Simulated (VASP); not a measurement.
All values below come from PBE GGA, VASP's PBE PAW potentials (set 64) (plane waves; VASP).

VASP ran on this input.

### POSCAR
```
HgS(110) slab
1
    6.0015189698     0.0000000000     0.0000000000
    0.0000000000     4.2437150996     0.0000000000
    0.0000000000     0.0000000000    28.1196544518
Hg S
6 6
Direct
  0.9496071779   0.0000000000   0.6688413700
  0.5038284889   0.5000000000   0.6218236840
  0.0076353650   0.0000000000   0.5301760903
  0.5076353650   0.5000000000   0.4698239097
  0.0038284889   0.0000000000   0.3781763160
  0.4496071779   0.5000000000   0.3311586300
  0.2652484412   0.0000000000   0.6093100209
  0.7592554709   0.5000000000   0.6940983528
  0.2644250562   0.0000000000   0.4585067043
  0.7644250562   0.5000000000   0.5414932957
  0.2592554709   0.0000000000   0.3059016472
  0.7652484412   0.5000000000   0.3906899791
```

KPOINTS:
```
kpoints
0
gamma
4 5 1
0 0 0
```

### INCAR
```
! general
SYSTEM   =  HgS(110) slab
PREC     =  Normal
ENCUT    =  400
LREAL    =  .False.
LASPH    =  .True.

! electronic loop
EDIFF    =  1E-6
NELM     =  100
NELMIN   =  4
ALGO     =  Normal
LMAXMIX  =  6

! smearing
ISMEAR   =  0
SIGMA    =  0.05

! functional
GGA      =  PE

! output
LWAVE    =  .False.
LCHARG   =  .False.
LORBIT   =  11
LVHAR    =  .True.

! other
LDIPOL   =  .True.
IDIPOL   =  3
DIPOL    =  0.5 0.5 0.5
```

POTCAR, in this order: Hg S (PBE.64 set). Program: vasp_std. Read from the step before: WAVECAR.

Output

**OSZICAR**
```
       N       E                     dE             d eps       ncg     rms          rms(c)
DAV:   1    -0.268038527836E+02   -0.26804E+02   -0.12707E-05  1120   0.119E-02    0.757E-03
DAV:   2    -0.268038520818E+02    0.70183E-06   -0.30282E-06  1032   0.731E-03    0.357E-03
DAV:   3    -0.268038520240E+02    0.57720E-07   -0.91422E-07   792   0.277E-03    0.184E-03
DAV:   4    -0.268038520444E+02   -0.20409E-07   -0.17458E-07   720   0.157E-03
   1 F= -.26803852E+02 E0= -.26803852E+02  d E =-.161681E-10
```

OUTCAR:
```
------------------------ aborting loop because EDIFF is reached ----------------------------------------
  FORCE on cell =-STRESS in cart. coord.  units (eV):
  Direction    XX          YY          ZZ          XY          YZ          ZX
  --------------------------------------------------------------------------------------
  Total        0.0614488     -1.1682751      0.1504814      0.0000000      0.0000000      0.0000000
  in kB        0.1374697     -2.6135953      0.3366480      0.0000000      0.0000000      0.0000000
  external PRESSURE =      -0.7131592 kB  Pullay stress =       0.0000000 kB
  volume of cell :      716.17
      direct lattice vectors                 reciprocal lattice vectors
     6.001518970  0.000000000  0.000000000     0.166624484  0.000000000  0.000000000
     0.000000000  4.243715100  0.000000000     0.000000000  0.235642586  0.000000000
     0.000000000  0.000000000 28.119654452     0.000000000  0.000000000  0.035562315
 POSITION                                       TOTAL-FORCE (eV/Angst)
 -----------------------------------------------------------------------------------
      5.69909      0.00000     18.80759         0.011097      0.000000      0.002418
      3.02374      2.12186     17.48547         0.011578      0.000000      0.023513
      0.04582      0.00000     14.90837        -0.026077      0.000000     -0.001779
      3.04658      2.12186     13.21129        -0.026077      0.000000      0.001779
      0.02298      0.00000     10.63419         0.011578      0.000000     -0.023513
      2.69833      2.12186      9.31207         0.011097      0.000000     -0.002418
      1.59189      0.00000     17.13359        -0.000417      0.000000     -0.003442
      4.55669      2.12186     19.51781         0.005963      0.000000      0.006209
      1.58695      0.00000     12.89305        -0.002143      0.000000     -0.022807
      4.58771      2.12186     15.22660        -0.002143      0.000000      0.022807
      1.55593      0.00000      8.60185         0.005963      0.000000     -0.006209
      4.59265      2.12186     10.98607        -0.000417      0.000000      0.003442
 -----------------------------------------------------------------------------------
    total drift:                               -0.002243      0.000000      0.000007
  FREE ENERGIE OF THE ION-ELECTRON SYSTEM (eV)
  ---------------------------------------------------
  free  energy   TOTEN  =       -26.8038520444 eV

  energy  without entropy=      -26.8038520444  energy(sigma->0) =      -26.80385204

 total charge

# of ion       s       p       d       tot
------------------------------------------
    1        0.729   0.351   9.378  10.459
    2        0.674   0.364   9.398  10.436
    3        0.672   0.364   9.400  10.436
    4        0.672   0.364   9.400  10.436
    5        0.674   0.364   9.398  10.436
    6        0.729   0.351   9.378  10.459
    7        1.346   2.296   0.000   3.643
    8        1.356   2.271   0.000   3.627
    9        1.347   2.292   0.000   3.639
   10        1.347   2.292   0.000   3.639
   11        1.356   2.271   0.000   3.627
   12        1.346   2.296   0.000   3.643
--------------------------------------------------
tot         12.249  15.878  56.353  84.480
```
(Selected blocks of OUTCAR.)

The cell is a thin slab with vacuum, built from HgS (zinc blende, metacinnabar; cinnabar is the stable form): (110) face.
